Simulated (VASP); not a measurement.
Consider the following.

```xyz
2
Lattice="0.0000 3.2780 3.2780 3.2780 0.0000 3.2780 3.2780 3.2780 0.0000" Properties=species:S:1:pos:R:3 pbc="T T T"
Sn     0.0000     0.0000     0.0000
Sn     1.6390     1.6390     1.6390
```

Calculation: SCAN meta-GGA, VASP's PBE PAW potentials (set 64) (plane waves; VASP). Numerical set-up: 520 eV cut-off, 11×11×11 Γ-centred mesh, tetrahedra with Blöchl corrections, potentials Sn_d.

Unless said otherwise, spin-orbit coupling is left out, though it shifts the bands of the heavy elements here.

Problem. Estimate the energy per atom (σ→0), band gap (over mesh and band path) with the smallest direct gap where there is one.

Solution. 
* **band gap (over mesh and band path)**: none (metal, semimetal or under 0.01 eV)
* **energy per atom (σ→0)**: -35.887 eV/atom

The absolute energy has meaning only against runs of the same code, potentials and settings.

The compound is Sn in the diamond structure, grey tin, stable below 13 °C. It was relaxed first.
